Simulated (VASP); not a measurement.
Data:

```
CELL_PARAMETERS angstrom
      0.00000     2.99706     2.99706
      2.99706     0.00000     2.99706
      2.99706     2.99706     0.00000
ATOMIC_POSITIONS crystal
  Pb 0.00000 0.00000 0.00000
  F  0.25000 0.25000 0.25000
  F  0.75000 0.75000 0.75000
```

Method: PBE GGA, VASP's PBE PAW potentials (set 64) (plane waves; VASP). Run with 600 eV cut-off, 6×6×6 Γ-centred mesh, Gaussian smearing of 0.050 eV, potentials Pb_d F.

Stress in GPa, positive for a compressed cell; the cube axes lie along x, y and z, and the ions stay on their sites.

```tsv
strain	σxx	σyy	σzz
none	-0.02	-0.02	-0.02
εyy = +1.0 %	-0.50	-1.04	-0.50
εxx = -1.0 %, εyy = -1.0 %, εzz = -1.0 %	2.17	2.17	2.17
```

### Question
Fit C11 and C12 to these rows, and predict the stress for εxx = -4.0 %, εzz = -4.0 %.

### Answer
Least squares on Δσ_i = −C11 ε_i − C12 (ε_j + ε_k) over all components shown gives C11 = 108 GPa and C12 = 54 GPa, and so σxx, σyy, σzz = 6.48, 4.32, 6.48 GPa. The run gave 7.29, 5.22, 7.29 GPa; the difference holds the non-linear terms and numerical noise.

Left out are shears, moved atoms, failed runs and, from the fit, strains over 2.5 %.

The compound is PbF2 in the fluorite structure, the β form.
